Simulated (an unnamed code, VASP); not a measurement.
# SnS (honeycomb SnS monolayer): VASP beside the unnamed code

Wanted: the spread between two codes on one cell, functional and k mesh. Of the first pair: The structure shown is the start of the unnamed-code relaxation below; VASP solves that cell, so the two are compared at the walk's first step.

Calculated with the unnamed code; plane waves, with VASP 6.6.1 beside it; PBE with D3(BJ).

## 1. The starting structure

The cell holds 2 atoms: 1 S and 1 Sn. Its edges and angles: a = 3.750 Å, b = 3.750 Å, c = 33.960 Å, α = 90.0°, β = 90.0°, γ = 120.0°. Vacuum lies along c.

As a file:

```cif
data_structure
_symmetry_space_group_name_H-M 'P 1'
_symmetry_Int_Tables_number 1
_cell_length_a 3.7500
_cell_length_b 3.7500
_cell_length_c 33.9600
_cell_angle_alpha 90.000
_cell_angle_beta 90.000
_cell_angle_gamma 120.000
_cell_volume 413.58
loop_
_atom_site_label
_atom_site_type_symbol
_atom_site_fract_x
_atom_site_fract_y
_atom_site_fract_z
_atom_site_occupancy
S1 S 0.66667 0.33333 0.47850 1
Sn2 Sn 0.33333 0.66667 0.52150 1
```

## 2. The unnamed code: relaxation, PBE with D3(BJ)

The unnamed code runs on its PAW soft_1 files.

The two programs are compared at the cell with which this relaxation starts, whose forces are those of its first step.

Contents of input.yaml:

```yaml
crystal:
  lattice:
    - [3.75, 0.0, 0.0]
    - [-1.875, 3.2475952642, 0.0]
    - [0.0, 0.0, 33.9600000013]
  atoms:
    - { symbol: S, position: [0.6666666667, 0.3333333333, 0.4785041225] }
    - { symbol: Sn, position: [0.3333333333, 0.6666666667, 0.5214958775] }
  periodic: [true, true, false]
kpoints:
  mp_grid: { grid: [12, 12, 1] }
hamiltonian:
  xc: pbe
  dispersion: d3bj
  pseudopotentials: { kind: paw, paw: { folder: soft_1 } }
scf:
  occupations: { method: fermi_dirac, width: 0.05 }
  convergence: { dr2_threshold: 1.0e-09 }
relax:
  f_tol: 0.004
  max_steps: 90
  cell: {}
output:
  write_potential: true
  write_density: true
  volumetric_format: npy
```

Launch:

```sh
> dft run input.yaml --threads 2 --pin off --max-ram 3072MiB --backend cpu --events-out ev --progress --plain --runs-dir out
```

Numbers of over 12 decimals in the logs are rounded to 6 here.

Output:

```text
Warning: relax.cell: scf.convergence.dr2_threshold = 1e-9 eV is looser than the 1.52286273832e-10 eV advised for a relaxation that steers and ends on the stress (1e-10 eV for each atom of the cell: 2, times the square of relax.cell.stress_2d_tol = 0.05 N/m over 11.5 Å (the atoms' height at the walk's start and 5 Å past either face), 4.363e-2 GPa, over a crystal's default 0.05). What an SCF threshold leaves in a stress goes as its square root, and in the free energy as the threshold itself, and one threshold admits the most on a small cell: [figures from the program's tests cut] Set scf.convergence.dr2_threshold to 1.52286273832e-10 eV or tighter. [rest of the remark cut]
Engine: dft, aarch64-unknown-linux-gnu
Pseudopotentials: kind: paw
Pseudopotential: S, paw, valence charge 6, recommended cutoff 420 eV (normal), soft_1/S.paw
Pseudopotential: Sn, paw, valence charge 14, recommended cutoff 420 eV (normal), soft_1/Sn.paw
Functional definition: PBE
  parameter kappa = 0.804
  parameter beta = 0.066725
  exchange = pbe_x(kappa = kappa, mu = beta*pi^2/3)
  correlation = pbe_c(beta = beta)
Crystal: 2 atoms, lattice volume = 413.581 Å³
Basis set: ecut = 420 eV, 8117 PW (Γ), exchange–correlation on 54×54×480 points (8 copies of the dense FFT grid, shifted against one another)
Bands: 14, of which v1, the nominal top of the filled ones, is band 10 counted from 1 (9 counted from 0)
Symmetry: 6 space group operations
Space group: P3m1 (ITA 156), of the structure as read, at distance tolerance 7.5e-5 Å
k-points: 19 of 144 (time reversal used)
Non-local potential: S, projectors of the file, l = 0: 2, l = 1: 2, l = 2: 1
Non-local potential: Sn, projectors of the file, l = 0: 2, l = 1: 2, l = 2: 2, l = 3: 1
PAW form: soft (Blöchl's): semilocal exchange-correlation on the pseudo side does not see the compensation charge
PAW one-centre angular grid: S, 110 points (default); XC on 64 Gauss nodes
PAW one-centre angular grid: Sn, 590 points (default); XC on 64 Gauss nodes
Initial density: superposition of atomic densities (neutral atoms: chi_scale 0, normalization atom)
Initial wavefunctions: pseudopotential atomic-orbital guess
Functional: x = pbe(κ = 0.804, μ = 0.219515), c = pbe(β = 0.066725)
SCF iter   1: F=—  HF=-6927.777874 eV  |F-HF|=—  |Δ(HF+E_count)|=         —  Δρ=1.33e-2  dr2=2.26e0  ethr=3.10e-3  ⟨swp⟩=14.6  Hψ=2993  notcnv=0
preconditioner: auto → none  [insulator: Δε(μ)=2.580 eV  Ē_g=9.750 eV  σ=0.050 eV  W_gap=1.00  n_scr=16 (ndim 8)  ℏωp=5.8 eV  f_vac=0.813  D(μ)=0.00/eV (n_scr^D=0)  ε∞_Penn≈1.4]
SCF iter   2: F=—  HF=-6928.767880 eV  |F-HF|=—  |Δ(HF+E_count)|=   9.90e-1  Δρ=1.91e-2  dr2=1.25e1  ethr=3.10e-3  ⟨swp⟩=6.4  Hψ=1016  notcnv=0  recentre
SCF iter   3: F=—  HF=-6927.458706 eV  |F-HF|=—  |Δ(HF+E_count)|=    1.31e0  Δρ=7.02e-3  dr2=6.34e-1  ethr=3.10e-3  ⟨swp⟩=6.0  Hψ=975  notcnv=0
SCF iter   4: F=—  HF=-6927.359129 eV  |F-HF|=—  |Δ(HF+E_count)|=   9.96e-2  Δρ=2.29e-3  dr2=1.31e-2  ethr=3.10e-3  ⟨swp⟩=3.6  Hψ=530  notcnv=0
SCF iter   5: F=—  HF=-6927.361561 eV  |F-HF|=—  |Δ(HF+E_count)|=   2.43e-3  Δρ=6.70e-4  dr2=2.71e-3  ethr=6.53e-5  ⟨swp⟩=3.7  Hψ=662  notcnv=0
SCF iter   6: F=—  HF=-6927.360944 eV  |F-HF|=—  |Δ(HF+E_count)|=   6.17e-4  Δρ=1.66e-4  dr2=8.97e-5  ethr=1.36e-5  ⟨swp⟩=2.9  Hψ=474  notcnv=0
SCF iter   7: F=—  HF=-6927.360949 eV  |F-HF|=—  |Δ(HF+E_count)|=   5.61e-6  Δρ=4.12e-5  dr2=5.95e-6  ethr=4.49e-7  ⟨swp⟩=2.6  Hψ=520  notcnv=0
SCF iter   8: F=—  HF=-6927.360952 eV  |F-HF|=—  |Δ(HF+E_count)|=   3.06e-6  Δρ=1.03e-5  dr2=2.71e-7  ethr=2.97e-8  ⟨swp⟩=3.2  Hψ=554  notcnv=0
SCF iter   9: F=—  HF=-6927.360966 eV  |F-HF|=—  |Δ(HF+E_count)|=   1.36e-5  Δρ=1.43e-6  dr2=6.77e-9  ethr=1.35e-9  ⟨swp⟩=3.4  Hψ=560  notcnv=0
SCF iter  10: F=—  HF=-6927.360966 eV  |F-HF|=—  |Δ(HF+E_count)|=   4.29e-9  Δρ=5.29e-7  dr2=3.70e-9  ethr=5.00e-12  ⟨swp⟩=13.2  Hψ=2102  notcnv=0
SCF iter  11: F=-6927.360966 eV  HF=-6927.360966 eV  |F-HF|=3.64e-11  |Δ(HF+E_count)|=  1.82e-11  Δρ=1.15e-7  dr2=6.61e-11  ethr=5.00e-12  ⟨swp⟩=9.2  Hψ=1693  notcnv=0
SCF 1 converged in 11 iterations: F = -6927.360966 eV  dr2 = 6.61e-11
  greatest PAW one-centre occupation: 0.992 electrons in one spin orbital (limit 2), on the Sn atom at site 1 (counted from 0), in its partial waves of l = 2
[...]
Crystal: 2 atoms, lattice volume = 404.755 Å³
iter 1 solved again at ethr=7.84e-6 eV; its pass at ethr=3.10e-3 eV (dr2=1.57e-3 eV) is discarded
SCF iter   1: F=—  HF=-6927.362558 eV  |F-HF|=—  |Δ(HF+E_count)|=         —  Δρ=2.52e-4  dr2=1.60e-3  ethr=7.84e-6  ⟨swp⟩=2.9  Hψ=2137  notcnv=0
preconditioner: auto → none  [insulator: Δε(μ)=2.349 eV  Ē_g=9.264 eV  σ=0.050 eV  W_gap=1.00  n_scr=16 (ndim 8)  ℏωp=5.8 eV  f_vac=0.821  D(μ)=0.00/eV (n_scr^D=0)  ε∞_Penn≈1.4]
SCF iter   2: F=—  HF=-6927.363413 eV  |F-HF|=—  |Δ(HF+E_count)|=   8.55e-4  Δρ=5.06e-4  dr2=8.64e-3  ethr=7.84e-6  ⟨swp⟩=3.8  Hψ=702  notcnv=0  recentre
SCF iter   3: F=—  HF=-6927.362317 eV  |F-HF|=—  |Δ(HF+E_count)|=   1.10e-3  Δρ=1.41e-4  dr2=2.37e-4  ethr=7.84e-6  ⟨swp⟩=3.6  Hψ=564  notcnv=0
SCF iter   4: F=—  HF=-6927.362272 eV  |F-HF|=—  |Δ(HF+E_count)|=   4.48e-5  Δρ=3.52e-5  dr2=2.83e-6  ethr=1.18e-6  ⟨swp⟩=3.1  Hψ=517  notcnv=0
SCF iter   5: F=—  HF=-6927.362275 eV  |F-HF|=—  |Δ(HF+E_count)|=   2.57e-6  Δρ=1.29e-5  dr2=3.49e-7  ethr=1.42e-8  ⟨swp⟩=3.1  Hψ=542  notcnv=0
SCF iter   6: F=—  HF=-6927.362292 eV  |F-HF|=—  |Δ(HF+E_count)|=   1.71e-5  Δρ=2.23e-6  dr2=1.88e-8  ethr=1.74e-9  ⟨swp⟩=2.4  Hψ=505  notcnv=0
SCF iter   7: F=—  HF=-6927.362292 eV  |F-HF|=—  |Δ(HF+E_count)|=   5.32e-9  Δρ=6.81e-7  dr2=1.40e-9  ethr=9.39e-11  ⟨swp⟩=3.1  Hψ=571  notcnv=0
SCF iter   8: F=-6927.362292 eV  HF=-6927.362292 eV  |F-HF|=1.62e-10  |Δ(HF+E_count)|=  2.82e-10  Δρ=1.19e-7  dr2=5.18e-11  ethr=5.00e-12  ⟨swp⟩=11.6  Hψ=1872  notcnv=0
SCF 4 converged in 8 iterations: F = -6927.362292 eV  dr2 = 5.18e-11
relax step   4: F+E_penalty+E_count = -6927.36229217 eV  Δ(F+E_penalty+E_count) = -2.610e-4 eV  max|allowed force component| = 8.242e-2 eV/Å  Δτ_max = 0.0098 Å  P = +0.147 N/m  Ω = 404.755 Å³  energy of the carried Pulay correction = +9.772e-5 eV  fix = [c, alpha, beta]  reactions: c +0.000 N/m  (8 SCF iters, accepted)
[...]
relax step   5: F+E_penalty+E_count = -6927.36271025 eV  Δ(F+E_penalty+E_count) = -4.181e-4 eV  max|allowed force component| = 1.484e-3 eV/Å  Δτ_max = 0.0030 Å  P = +0.012 N/m  Ω = 406.037 Å³  energy of the carried Pulay correction = +8.339e-5 eV  fix = [c, alpha, beta]  reactions: c +0.000 N/m  (7 SCF iters, accepted)
[...]
relax step   6: F+E_penalty+E_count = -6927.36263300 eV  Δ(F+E_penalty+E_count) = +7.725e-5 eV  max|allowed force component| = 1.396e-3 eV/Å  Δτ_max = 0.0000 Å  P = +0.012 N/m  Ω = 406.037 Å³  fix = [c, alpha, beta]  reactions: c +0.000 N/m  stress off target by 1.17e-2 N/m on what of the cell is left free  SCF on the basis re-selected at this cell (its energy is not comparable with the rows above)  (6 SCF iters)
basis re-selected at this cell: Δ(F+E_penalty+E_count) = +7.725e-5 eV, ΔP = -0.000 N/m vs the last step (what re-selecting the basis moved, of the pressure what is left beyond the Pulay correction that the steps carried, after the strain that the cell walked since its last selection, with what the two solves' SCF thresholds leave and, on support functions, any second-order correction that the steps lacked; it is no measure of the basis error at this ecutwfc). The dense FFT grid was sized anew with the basis: this SCF ran on 25×25×240 points, the steps before it on 27×27×240, so part of this shift can come from that change (see relax.cell in the input reference). [rest of the remark cut]
SCF converged after 6 iterations
Free energy (F): -6927.362633 eV
Harris-Foulkes:  -6927.362633 eV  (|F-HF|=1.86e-10)
Internal energy: -6927.362633 eV  (E = F + TS)
E sigma→0 (E₀):  -6927.362633 eV
Fermi energy:    -4.918909 eV
--- Per-component energies (eV) ---
  E_band       = -367.917348
  E_kinetic    = 271.099775
  E_local      = -23988.794469  (includes V_loc(G=0)·N_el)
  E_nonlocal   = 179.755835
  E_hartree    = 11831.684344
  E_xc         = -213.619369
  E_vxc        = -161.192234  (∫ρ·V_xc dr)
  E_paw        = -4977.288337  (= ΣΔE_a)
  E_vpaw       = -332.155418  (= ΣTr[D̂ρ^β])
  E_aug_tail   = 0.000293  (compensation charges beyond the density's cutoff)
  E_ewald      = 9970.145078
  E_disp       = -0.345782  (pairwise vdW)
  E_smearing   = -0.000000  (= −TS)
  E_closure    = 0.000000  (closes the sum)
  Σ components = -6927.362633   (vs F -6927.362633, Δ=0.00e0)
--- Forces (eV/Å), atoms counted from 1 ---
  atom   1  S     -0.00000000     0.00000000     0.00139719
  atom   2  Sn     0.00000000    -0.00000000    -0.00139541
  max |Σ_I F_I| component: 1.78e-6 eV/Å
--- 2D stress c σ (N/m, compression-positive) ---
        0.011739      -0.000000       0.000000
        0.000000       0.011739      -0.000000
        0.000000      -0.000000       0.000000
  P = ½ c Tr σ = 0.0117 N/m
--- Band table (eV; the first three rows and the last of 19) ---
  k-point 0: bands = [... 6 lower, -11.7321, -6.5229, -6.5229, -6.4262, -3.2272, -0.8624, -0.5097, -0.5097]
  k-point 1: bands = [... 6 lower, -11.6977, -6.9643, -6.6114, -6.3509, -2.9037, -0.9297 (-0.9297°), -0.7242, -0.4525]
  k-point 2: bands = [... 6 lower, -11.6230, -7.7878, -6.8366, -6.2429, -2.5792, -1.4820 (-1.4820°), -0.3775, -0.3620]
  k-point 18: bands = [... 6 lower, -12.0505, -9.4345, -8.0760, -6.4701, -3.6562, -1.9095, -0.3722, 2.3919]
  ° read free of the cell's end (the report's vacuum.weakly_bound_levels)
--- Relaxed structure (5 steps of the walk, 5 accepted, 1 SCFs on fresh bases) ---
  F+E_penalty+E_count = -6927.36263300 eV   max|allowed force component| = 1.396e-3 eV/Å   (the final SCF, on the basis selected at the relaxed cell)
  cell:  # Å, volume = 406.0369 Å³
    - [3.715640, 0, 0]
    - [-1.857820, 3.217838, 0]
    - [0, 0, 33.9600000013]
  atoms:
    - { symbol: S, position: [0.666667, 0.333333, 0.478329] }
    - { symbol: Sn, position: [0.333333, 0.666667, 0.521671] }
```

Wall time 42 s (2 threads of Arm Neoverse V1, shared host); peak memory 0.56 GiB.

## 3. VASP: single point, PBE with D3(BJ), start cell, pair 1

The same cell, functional, mesh and smearing now go to VASP, with its own data sets.

Lines of VASP's logs that name or quote its potential files are left out.

Contents of INCAR:

```
SYSTEM = SnS
PREC = Accurate
ENCUT = 400
EDIFF = 1E-06
NELM = 120
ISMEAR = -1
SIGMA = 0.05
LREAL = .FALSE.
ALGO = Normal
GGA = PE
IVDW = 12
NBANDS = 16
LORBIT = 11
LWAVE = .FALSE.
LCHARG = .FALSE.
ISIF = 2
LDIPOL = .TRUE.
IDIPOL = 3
DIPOL = 0.5 0.5 0.5
LVHAR = .TRUE.
LASPH = .TRUE.
GGA_COMPAT = .FALSE.
EFERMI = MIDGAP
NELMDL = -8
```

Contents of POSCAR:

```
SnS
1.0
    3.7500000000      0.0000000000      0.0000000000
   -1.8750000000      3.2475950000      0.0000000000
    0.0000000000      0.0000000000     33.9600000000
S Sn
1 1
Direct
    0.6666667180      0.3333334360      0.4785041225
    0.3333334360      0.6666668719      0.5214958775
```

Contents of KPOINTS:

```
Automatic mesh
0
Gamma
12 12 1
0 0 0
```

PAW data sets: S and Sn_d (PBE family, release 64).

Launch:

```sh
> mpirun -np 1 vasp_std
```

Output:

```text
[banner, memory and clock lines left out]
running    1 mpi-ranks, on    1 nodes
 distrk:  each k-point on    1 cores,    1 groups
 distr:  one band on    1 cores,    1 groups

 POSCAR found type information on POSCAR S Sn
 POSCAR found :  2 types and       2 ions
 LDA part: xc-table for (Slater+PW92), standard interpolation
 POSCAR, INCAR and KPOINTS ok, starting setup
 FFT: planning ... GRIDC
 FFT: planning ... GRID_SOFT
 FFT: planning ... GRID
 WAVECAR not read
 entering main loop
       N       E                     dE             d eps       ncg     rms          rms(c)
DAV:   1     0.109793582743E+03    0.10979E+03   -0.73858E+03   760   0.718E+02
DAV:   2     0.504996636184E+01   -0.10474E+03   -0.10167E+03   768   0.195E+02
DAV:   3    -0.867607672109E+01   -0.13726E+02   -0.13638E+02   776   0.718E+01
DAV:   4    -0.902872913276E+01   -0.35265E+00   -0.35248E+00   856   0.158E+01
DAV:   5    -0.903942147173E+01   -0.10692E-01   -0.10692E-01   960   0.257E+00
DAV:   6    -0.903954289298E+01   -0.12142E-03   -0.12142E-03   864   0.217E-01
DAV:   7    -0.903954895268E+01   -0.60597E-05   -0.60597E-05   992   0.435E-02
DAV:   8    -0.903954899177E+01   -0.39090E-07   -0.39030E-07   672   0.440E-03    0.567E+00
DAV:   9    -0.862526323892E+01    0.41429E+00   -0.18888E+00   912   0.761E+00    0.433E+00
DAV:  10    -0.862255613473E+01    0.27071E-02   -0.20720E-01   752   0.240E+00    0.159E+00
DAV:  11    -0.862216124027E+01    0.39489E-03   -0.19240E-02   824   0.922E-01    0.339E-01
DAV:  12    -0.862174869596E+01    0.41254E-03   -0.31941E-03   864   0.317E-01    0.142E-01
DAV:  13    -0.862173425278E+01    0.14443E-04   -0.92776E-04   896   0.167E-01    0.611E-02
DAV:  14    -0.862172824474E+01    0.60080E-05   -0.17142E-04   896   0.775E-02    0.182E-02
DAV:  15    -0.862174589568E+01   -0.17651E-04   -0.21405E-05   920   0.319E-02    0.121E-02
DAV:  16    -0.862180114036E+01   -0.55245E-04   -0.26585E-05   840   0.185E-02    0.606E-03
DAV:  17    -0.862186351416E+01   -0.62374E-04   -0.10729E-05   856   0.134E-02    0.631E-03
DAV:  18    -0.862192795628E+01   -0.64442E-04   -0.53812E-06   808   0.809E-03    0.313E-03
DAV:  19    -0.862196065087E+01   -0.32695E-04   -0.16282E-06   672   0.558E-03    0.174E-03
DAV:  20    -0.862198936430E+01   -0.28713E-04   -0.80219E-07   600   0.276E-03    0.116E-03
DAV:  21    -0.862199733719E+01   -0.79729E-05   -0.18726E-07   648   0.179E-03    0.143E-03
DAV:  22    -0.862200450390E+01   -0.71667E-05   -0.26138E-07   616   0.124E-03    0.751E-04
DAV:  23    -0.862200547590E+01   -0.97200E-06   -0.13002E-08   712   0.474E-04
   1 F= -.89625662E+01 E0= -.89625662E+01  d E =-.475757E-10
```

(Part 1 of 2 ends here.)

[Lines on the potential files, build, host, timing and source positions are cut from VASP's logs without a mark.]

[Logs are printed without paths, hosts, clocks, repeated set-up lines and the standing remarks that a program may print on its own settings, such as how far it seeks lower states.]

[Hosts, paths, dates, database ids (printed as entryN), source tags and the programs' standing remarks are cut or masked in the printed files.]

[VASP runs that did not converge can be left out without a line of their own.]
